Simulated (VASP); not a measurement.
Here is the system:

```yaml
crystal:
  lattice:
    - [10.93707, 0.00000, 0.00000]
    - [0.00000, 10.93707, 0.00000]
    - [0.00000, 0.00000, 10.93707]
  atoms:
    - { symbol: Si, position: [0.49925, 0.00057, 0.00091] }
    - { symbol: Si, position: [0.62516, 0.12736, 0.12778] }
    - { symbol: Si, position: [0.75014, 0.25073, 0.00012] }
    - { symbol: Si, position: [0.87414, 0.37500, 0.12591] }
    - { symbol: Si, position: [0.75047, 0.00054, 0.25006] }
    - { symbol: Si, position: [0.87333, 0.12632, 0.37574] }
    - { symbol: Si, position: [0.00011, 0.99982, 0.99970] }
    - { symbol: Si, position: [0.12423, 0.12555, 0.12564] }
    - { symbol: Si, position: [0.25073, 0.25003, 0.00081] }
    - { symbol: Si, position: [0.37664, 0.37638, 0.12775] }
    - { symbol: Si, position: [0.50051, 0.50058, 0.99993] }
    - { symbol: Si, position: [0.62449, 0.62550, 0.12538] }
    - { symbol: Si, position: [0.74969, 0.75008, 0.99981] }
    - { symbol: Si, position: [0.87446, 0.87471, 0.12526] }
    - { symbol: Si, position: [0.25075, 0.00111, 0.24943] }
    - { symbol: Si, position: [0.37596, 0.12679, 0.37693] }
    - { symbol: Si, position: [0.49981, 0.25102, 0.25236] }
    - { symbol: Si, position: [0.74922, 0.50064, 0.24884] }
    - { symbol: Si, position: [0.87373, 0.62447, 0.37518] }
    - { symbol: Si, position: [0.49997, 0.99985, 0.50077] }
    - { symbol: Si, position: [0.62440, 0.12561, 0.62520] }
    - { symbol: Si, position: [0.74682, 0.25000, 0.49914] }
    - { symbol: Si, position: [0.87256, 0.37473, 0.62341] }
    - { symbol: Si, position: [0.75016, 0.00028, 0.74959] }
    - { symbol: Si, position: [0.87444, 0.12512, 0.87528] }
    - { symbol: Si, position: [0.99954, 0.49976, 0.99982] }
    - { symbol: Si, position: [0.12348, 0.62531, 0.12483] }
    - { symbol: Si, position: [0.25002, 0.74987, 0.99978] }
    - { symbol: Si, position: [0.37465, 0.87478, 0.12577] }
    - { symbol: Si, position: [0.99963, 0.25086, 0.25049] }
    - { symbol: Si, position: [0.12483, 0.37484, 0.37518] }
    - { symbol: Si, position: [0.24960, 0.50176, 0.24934] }
    - { symbol: Si, position: [0.37588, 0.62360, 0.37404] }
    - { symbol: Si, position: [0.50006, 0.75038, 0.25019] }
    - { symbol: Si, position: [0.62422, 0.87484, 0.37559] }
    - { symbol: Si, position: [0.99926, 0.99988, 0.50001] }
    - { symbol: Si, position: [0.12328, 0.12473, 0.62545] }
    - { symbol: Si, position: [0.24910, 0.25009, 0.50111] }
    - { symbol: Si, position: [0.37603, 0.37320, 0.62402] }
    - { symbol: Si, position: [0.62527, 0.62329, 0.62376] }
    - { symbol: Si, position: [0.74988, 0.74979, 0.50009] }
    - { symbol: Si, position: [0.87433, 0.87444, 0.62533] }
    - { symbol: Si, position: [0.25000, 0.00029, 0.74978] }
    - { symbol: Si, position: [0.37475, 0.12511, 0.87595] }
    - { symbol: Si, position: [0.49983, 0.25013, 0.75047] }
    - { symbol: Si, position: [0.62441, 0.37489, 0.87495] }
    - { symbol: Si, position: [0.75050, 0.50082, 0.74922] }
    - { symbol: Si, position: [0.87464, 0.62496, 0.87530] }
    - { symbol: Si, position: [0.99975, 0.75028, 0.25035] }
    - { symbol: Si, position: [0.12591, 0.87556, 0.37570] }
    - { symbol: Si, position: [0.99940, 0.49981, 0.49928] }
    - { symbol: Si, position: [0.12446, 0.62429, 0.62482] }
    - { symbol: Si, position: [0.25093, 0.74884, 0.49972] }
    - { symbol: Si, position: [0.37450, 0.87405, 0.62543] }
    - { symbol: Si, position: [0.99951, 0.25043, 0.74975] }
    - { symbol: Si, position: [0.12596, 0.37640, 0.87495] }
    - { symbol: Si, position: [0.25135, 0.49972, 0.74825] }
    - { symbol: Si, position: [0.37471, 0.62444, 0.87482] }
    - { symbol: Si, position: [0.50013, 0.74920, 0.74936] }
    - { symbol: Si, position: [0.62541, 0.87576, 0.87524] }
    - { symbol: Si, position: [0.00017, 0.74988, 0.74984] }
    - { symbol: Si, position: [0.12506, 0.87479, 0.87498] }
    - { symbol: Ge, position: [0.51296, 0.48451, 0.48505] }
```
Cell charge +1.

Level of theory: HSE06 screened hybrid, VASP's PBE PAW potentials (set 64) (plane waves; VASP 6.6.1). Run with PREC = Normal, LREAL = Auto, ISYM = 0, NELECT = 251.0, EDIFF = 1E-5, 400 eV cut-off, 1×1×1 Γ-centred mesh, Gaussian smearing of 0.050 eV, potentials Si Ge. Starting moments (MAGMOM): 63*0.0476. The cell's moment is fixed (NUPDOWN = 3). This quartet is an excited state, not the ground state: its highest filled spin-up level (5.57 eV) lies above the lowest empty spin-down level (5.15 eV).

The cell is charged, with a uniform compensating background. The supercell is sampled at Γ alone, which is coarse: total energies, pressure and levels can be off, energies of defects by several tenths of an eV.

Problem. Estimate the energy per atom (σ→0) and the largest force in this state.

Solution. 
```yaml
energy per atom (σ→0): -6.211 eV/atom
largest_force: 0.423 eV/Å
```

Problem. Give the moment on each site (PAW-sphere projection).

Solution. 
| site | moment (μB) |
|---|---|
| Si1 | 0.01 |
| Si2 | 0.01 |
| Si3 | 0.01 |
| Si4 | 0.01 |
| Si5 | 0.01 |
| Si6 | 0.02 |
| Si7 | 0.01 |
| Si8 | 0.01 |
| Si9 | 0.01 |
| Si10 | 0.01 |
| Si11 | 0.01 |
| Si12 | 0.01 |
| Si13 | 0.02 |
| Si14 | 0.01 |
| Si15 | 0.00 |
| Si16 | 0.01 |
| Si17 | -0.03 |
| Si18 | 0.23 |
| Si19 | 0.01 |
| Si20 | 0.01 |
| Si21 | 0.01 |
| Si22 | 0.20 |
| Si23 | 0.01 |
| Si24 | 0.02 |
| Si25 | 0.01 |
| Si26 | 0.02 |
| Si27 | 0.01 |
| Si28 | 0.01 |
| Si29 | 0.01 |
| Si30 | 0.01 |
| Si31 | 0.01 |
| Si32 | 0.01 |
| Si33 | 0.04 |
| Si34 | 0.01 |
| Si35 | 0.01 |
| Si36 | 0.02 |
| Si37 | 0.01 |
| Si38 | 0.01 |
| Si39 | 0.03 |
| Si40 | 0.02 |
| Si41 | 0.01 |
| Si42 | 0.01 |
| Si43 | 0.01 |
| Si44 | 0.01 |
| Si45 | 0.01 |
| Si46 | 0.01 |
| Si47 | 0.01 |
| Si48 | 0.01 |
| Si49 | 0.01 |
| Si50 | 0.02 |
| Si51 | 0.01 |
| Si52 | 0.01 |
| Si53 | 0.02 |
| Si54 | 0.01 |
| Si55 | 0.02 |
| Si56 | 0.02 |
| Si57 | 0.02 |
| Si58 | 0.01 |
| Si59 | 0.02 |
| Si60 | 0.02 |
| Si61 | 0.01 |
| Si62 | 0.01 |
| Ge63 | 0.21 |

Total energies compare only between runs with the same potentials, cut-off and functional.

The cell is a supercell with a defect, built from Si (diamond): Ge_Si-vac_Si, charge +1. The cell's shape comes from a PBE relaxation.
